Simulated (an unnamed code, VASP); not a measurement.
## Zn4Se3S (ordered alloy, x = 0.75, built in the cubic cell of 8 atoms (invented)) in two plane-wave programs

Aim: how closely do two programs agree when they are given the same cell, functional and k mesh? The cell is generated by rule, not measured, and may not be a known phase. The cell is taken from a series of runs on this material, whose earlier steps may have relaxed, scaled, displaced or heated it; both programs get it as it stands.

Main program and level: unnamed code; plane waves, with VASP 6.6.1 beside it; r2SCAN.

**1. Set-up**

The structure is cubic, space group P-43m (No. 215). The conventional cell has a = 5.604 Å, b = 5.604 Å, c = 5.604 Å, α = 90.00°, β = 90.00°, γ = 90.00°. Nearest to Se lie 4 Zn at 2.43 Å. Nearest to S lie 4 Zn at 2.43 Å. Nearest to Zn lie 3 Se at 2.43 Å and 1 S at 2.43 Å. Farther neighbours and most contacts between anions are not listed.

**2. The unnamed code: relaxation of cell and atoms, r2SCAN**

The unnamed code runs on its PAW soft_1 files.

The relaxed volume is the usual yardstick between codes: in a stiff, nearly cubic crystal its relative difference is about their pressure difference at one cell divided by the bulk modulus.

File input.yaml:

```yaml
crystal:
  lattice:
    - [5.6035, 0.0, 0.0]
    - [0.0, 5.6035, 0.0]
    - [0.0, 0.0, 5.6035]
  atoms:
    - { symbol: Se, position: [0.0, 0.0, 0.5] }
    - { symbol: Se, position: [0.0, 0.5, 0.0] }
    - { symbol: Se, position: [0.5, 0.0, 0.0] }
    - { symbol: S, position: [0.5, 0.5, 0.5] }
    - { symbol: Zn, position: [0.25, 0.25, 0.75] }
    - { symbol: Zn, position: [0.25, 0.75, 0.25] }
    - { symbol: Zn, position: [0.75, 0.25, 0.25] }
    - { symbol: Zn, position: [0.75, 0.75, 0.75] }
kpoints:
  mp_grid: { grid: [4, 4, 4] }
hamiltonian:
  xc: r2scan
  pseudopotentials: { kind: paw, paw: { folder: soft_1 } }
scf:
  occupations: { method: gaussian, width: 0.02 }
output:
  forces: true
  stress: true
  eigenvalues: true
  write_density: true
  write_potential: true
  elf: true
  volumetric_format: npy
relax:
  adjacent_minimum: "off"
  f_tol: 0.005
  max_steps: 80
  cell: { stress_tol: 0.05 }
```

Started as:

```
> dft run input.yaml --threads 4 --pin off --max-ram 9216MiB --backend cpu --events-out ev --progress --plain --runs-dir out
```

Numbers of over 12 decimals in the logs are rounded to 6 here.

The log of the run:

```text
Engine: dft, x86_64-unknown-linux-gnu
Pseudopotentials: kind: paw
Pseudopotential: Se, paw, valence charge 16, recommended cutoff 500 eV (meta_gga), soft_1/Se.paw
Pseudopotential: S, paw, valence charge 6, recommended cutoff 500 eV (meta_gga), soft_1/S.paw
Pseudopotential: Zn, paw, valence charge 12, recommended cutoff 500 eV (meta_gga), soft_1/Zn.paw
Functional definition: r2SCAN
  parameter k0 = 0.174
  parameter k1 = 0.065
  parameter a1 = 4.9479
  exchange = r2scan_x(k0 = k0, k1 = k1, a1 = a1)
  correlation = r2scan_c
Crystal: 8 atoms, lattice volume = 175.945 Å³
Basis set: ecut = 500 eV, 4457 PW (Γ), exchange–correlation on 180×180×180 points (64 copies of the dense FFT grid, shifted against one another)
Bands: 62, of which v1, the nominal top of the filled ones, is band 51 counted from 1 (50 counted from 0)
Symmetry: 24 space group operations
Space group: P-43m (ITA 215), of the structure as read, at distance tolerance 5.6e-5 Å
k-points: 10 of 64 (time reversal used)
Non-local potential: Se, projectors of the file, l = 0: 2, l = 1: 2, l = 2: 3, l = 3: 1
Non-local potential: S, projectors of the file, l = 0: 2, l = 1: 2, l = 2: 1
Non-local potential: Zn, projectors of the file, l = 0: 2, l = 1: 2, l = 2: 3, l = 3: 1
PAW form: soft (Blöchl's): semilocal exchange-correlation on the pseudo side does not see the compensation charge
PAW frozen core: Se, regenerated for the run's functional (the file was generated under x = pbe(κ = 0.804, μ = 0.219515), c = pbe(β = 0.066725))
PAW frozen core: S, regenerated for the run's functional (the file was generated under x = pbe(κ = 0.804, μ = 0.219515), c = pbe(β = 0.066725))
PAW frozen core: Zn, regenerated for the run's functional (the file was generated under x = pbe(κ = 0.804, μ = 0.219515), c = pbe(β = 0.066725))
PAW one-centre angular grid: Se, 590 points (default); XC on 160 Gauss nodes
PAW one-centre angular grid: S, 302 points (default); XC on 160 Gauss nodes
PAW one-centre angular grid: Zn, 590 points (default); XC on 160 Gauss nodes
Initial density: superposition of atomic densities (chi_scale 0.1, normalization cell, long waves kept (reshape's long-wave potential 0.02 eV rms))
Initial wavefunctions: pseudopotential atomic-orbital guess
Functional: x = r2scan, c = r2scan; τ floored in thin density (d = 2e-4 eV/Å³)
SCF iter   1: F=—  HF=-30651.048616 eV  |F-HF|=—  |Δ(HF+E_count)|=         —  Δρ=6.99e-2  dr2=4.99e0  dr2_τ=3.29e-2  ethr=3.10e-3  ⟨swp⟩=7.5  Hψ=2721  notcnv=0  defer=1
preconditioner: auto → Resta (q_TF=auto, 2.491 Å⁻¹)  ε∞=4.6  [insulator: Δε(μ)=1.840 eV  Ē_g=12.566 eV  σ=0.020 eV  W_gap=1.00  n_scr=32 (ndim 8)  ℏωp=23.8 eV  f_vac=0.032  D(μ)=0.00/eV (n_scr^D=0)  ε∞_Penn≈4.6]
SCF iter   2: F=—  HF=-30649.979899 eV  |F-HF|=—  |Δ(HF+E_count)|=    1.07e0  Δρ=1.94e-2  dr2=4.94e-1  dr2_τ=9.50e-3  ethr=3.10e-3  ⟨swp⟩=2.7  Hψ=1126  notcnv=0  defer=51
SCF iter   3: F=—  HF=-30649.865887 eV  |F-HF|=—  |Δ(HF+E_count)|=   1.14e-1  Δρ=1.39e-2  dr2=2.30e-1  dr2_τ=1.80e-3  ethr=4.84e-4  ⟨swp⟩=2.2  Hψ=1101  notcnv=0  defer=51
SCF iter   4: F=—  HF=-30649.859020 eV  |F-HF|=—  |Δ(HF+E_count)|=   6.87e-3  Δρ=4.63e-3  dr2=2.49e-2  dr2_τ=2.28e-4  ethr=2.25e-4  ⟨swp⟩=2.9  Hψ=981  notcnv=0  defer=51
SCF iter   5: F=—  HF=-30649.866890 eV  |F-HF|=—  |Δ(HF+E_count)|=   7.87e-3  Δρ=1.08e-3  dr2=1.70e-3  dr2_τ=1.30e-4  ethr=2.44e-5  ⟨swp⟩=2.0  Hψ=1099  notcnv=0  defer=51
SCF iter   6: F=—  HF=-30649.866884 eV  |F-HF|=—  |Δ(HF+E_count)|=   5.85e-6  Δρ=5.34e-4  dr2=3.06e-4  dr2_τ=3.57e-6  ethr=1.67e-6  ⟨swp⟩=2.0  Hψ=1079  notcnv=0  defer=51
SCF iter   7: F=—  HF=-30649.867003 eV  |F-HF|=—  |Δ(HF+E_count)|=   1.19e-4  Δρ=1.36e-4  dr2=3.53e-5  dr2_τ=5.18e-7  ethr=3.00e-7  ⟨swp⟩=2.0  Hψ=1079  notcnv=0  defer=51
SCF iter   8: F=—  HF=-30649.866964 eV  |F-HF|=—  |Δ(HF+E_count)|=   3.96e-5  Δρ=7.91e-5  dr2=4.79e-6  dr2_τ=7.33e-8  ethr=3.46e-8  ⟨swp⟩=2.0  Hψ=1079  notcnv=0  defer=51
SCF iter   9: F=—  HF=-30649.866967 eV  |F-HF|=—  |Δ(HF+E_count)|=   2.91e-6  Δρ=1.15e-5  dr2=1.50e-7  dr2_τ=1.05e-8  ethr=4.69e-9  ⟨swp⟩=2.0  Hψ=833  notcnv=0  defer=51
SCF iter  10: F=-30649.866967 eV  HF=-30649.866967 eV  |F-HF|=1.44e-9  |Δ(HF+E_count)|=   1.20e-7  Δρ=1.86e-6  dr2=6.49e-9  dr2_τ=1.83e-10  ethr=9.80e-11  ⟨swp⟩=16.1  Hψ=4870  notcnv=0
SCF 1 converged in 10 iterations: F = -30649.866967 eV  dr2 = 6.49e-9
  greatest PAW one-centre occupation: 1.000 electrons in one spin orbital (limit 2), on the Se atom at site 0 (counted from 0), in its partial waves of l = 2
relax step   1: F+E_penalty+E_count = -30649.86696681 eV  Δ(F+E_penalty+E_count) = +0.000e0 eV  max|allowed force component| = 3.255e-1 eV/Å  Δτ_max = 0.0000 Å  P = -0.049 GPa  Ω = 175.945 Å³  (10 SCF iters, dr2 threshold 1.00e-7 eV, accepted)
[...]
relax step   4: F+E_penalty+E_count = -30649.94044633 eV  Δ(F+E_penalty+E_count) = -3.683e-5 eV  max|allowed force component| = 2.837e-4 eV/Å  Δτ_max = 0.0017 Å  P = -0.004 GPa  Ω = 175.331 Å³  energy of the carried Pulay correction = +1.660e-4 eV  (7 SCF iters, dr2 threshold 8.23e-9 eV, accepted)
[...]
relax step   5: F+E_penalty+E_count = -30649.94026193 eV  Δ(F+E_penalty+E_count) = +1.844e-4 eV  max|allowed force component| = 2.886e-4 eV/Å  Δτ_max = 0.0000 Å  P = -0.006 GPa  Ω = 175.331 Å³  stress off target by 5.54e-3 GPa  SCF on the basis re-selected at this cell (its energy is not comparable with the rows above)  (6 SCF iters)
basis re-selected at this cell: Δ(F+E_penalty+E_count) = +1.844e-4 eV, ΔP = -0.001 GPa vs the last step (what re-selecting the basis moved, of the pressure what is left beyond the Pulay correction that the steps carried, after the strain that the cell walked since its last selection, with what the two solves' SCF thresholds leave and, on support functions, any second-order correction that the steps lacked; it is no m [...]
SCF converged after 6 iterations
Free energy (F): -30649.940262 eV
Harris-Foulkes:  -30649.940262 eV  (|F-HF|=7.28e-12)
Internal energy: -30649.940262 eV  (E = F + TS)
E sigma→0 (E₀):  -30649.940262 eV
Fermi energy:    7.131949 eV
--- Per-component energies (eV) ---
  E_band       = -1220.009064
  E_kinetic    = 1022.966631
  E_local      = -17044.909660  (includes V_loc(G=0)·N_el)
  E_nonlocal   = 2278.492184
  E_hartree    = 7718.103230
  E_xc         = -605.612944
  E_vxc        = -585.166718  (∫ρ·V_xc dr)
  E_paw        = -14708.106277  (= ΣΔE_a)
  E_vpaw       = -2356.586571  (= ΣTr[D̂ρ^β])
  E_aug_tail   = 0.000273  (compensation charges beyond the density's cutoff)
  E_vtau       = 28.988202  (kinetic-family band-sum trace: ∫τ·v_τ [+ j·A + Jᵃ·Aᵃ] dr)
  E_ewald      = -9304.739185
  E_core_change = -6.134514  (= ΣΔE_core)
  E_smearing   = -0.000000  (= −TS)
  E_closure    = 0.000000  (closes the sum)
  Σ components = -30649.940262   (vs F -30649.940262, Δ=0.00e0)
--- Forces (eV/Å), atoms counted from 1 ---
  atom   1  Se    -0.00000000    -0.00000000     0.00000000
  atom   2  Se    -0.00000000    -0.00000000    -0.00000000
  atom   3  Se    -0.00000000    -0.00000000     0.00000000
  atom   4  S     -0.00000000    -0.00000000     0.00000000
  atom   5  Zn     0.00028865     0.00028865    -0.00028865
  atom   6  Zn     0.00028865    -0.00028865     0.00028865
  atom   7  Zn    -0.00028865     0.00028865     0.00028865
  atom   8  Zn    -0.00028865    -0.00028865    -0.00028865
  max |Σ_I F_I| component: 5.57e-17 eV/Å
--- Stress (GPa, compression-positive) ---
       -0.005542       0.000000      -0.000000
        0.000000      -0.005542       0.000000
       -0.000000       0.000000      -0.005542
  P = ⅓ Tr σ = -0.0055 GPa (-0.055 kbar)
--- Band table (eV; the first three rows and the last of 10) ---
  k-point 0: bands = [... 47 lower, 3.9587, 6.1278, 6.1278, 6.1278, 8.1359, 9.4129, 9.4129, 9.7906, ... 7 higher]
  k-point 1: bands = [... 47 lower, 4.1297, 4.9508, 5.7054, 5.7054, 9.3944, 9.7998, 10.3534, 10.3655, ... 7 higher]
  k-point 2: bands = [... 47 lower, 4.6744, 4.6744, 5.0095, 5.0095, 10.4958, 10.5909, 10.6876, 10.7942, ... 7 higher]
  k-point 9: bands = [... 47 lower, 5.3464, 5.3464, 5.4668, 5.4668, 9.1389, 9.4037, 9.4037, 9.4037, ... 7 higher]
--- Relaxed structure (4 steps of the walk, 4 accepted, 1 SCFs on fresh bases) ---
  F+E_penalty+E_count = -30649.94026193 eV   max|allowed force component| = 2.886e-4 eV/Å   (the final SCF, on the basis selected at the relaxed cell)
  cell:  # Å, volume = 175.3311 Å³
    - [5.596970, 0, 0]
    - [0, 5.596970, 0]
    - [0, 0, 5.596970]
  atoms:
    - { symbol: Se, position: [0, -3.289272228473915e-19, 0.5] }
    - { symbol: Se, position: [0, 0.5, 0] }
    - { symbol: Se, position: [0.5, -3.289272228473913e-19, 0] }
    - { symbol: S, position: [0.5, 0.5, 0.5] }
    - { symbol: Zn, position: [0.256522, 0.256522, 0.743478] }
    - { symbol: Zn, position: [0.256522, 0.743478, 0.256522] }
    - { symbol: Zn, position: [0.743478, 0.256522, 0.256522] }
    - { symbol: Zn, position: [0.743478, 0.743478, 0.743478] }
```

Wall time 67 s (4 threads of Intel Xeon at 2.50GHz (Skylake/Cascade Lake), shared host); peak memory 1 GiB.

[end of part 1 of 2]

[Lines on the potential files, build, host, timing and source positions are cut from VASP's logs without a mark.]

[Logs are printed without paths, hosts, clocks, repeated set-up lines and the standing remarks that a program may print on its own settings, such as how far it seeks lower states.]

[Hosts, paths, dates, database ids (printed as entryN), source tags and the programs' standing remarks are cut or masked in the printed files.]

[VASP runs that did not converge can be left out without a line of their own.]
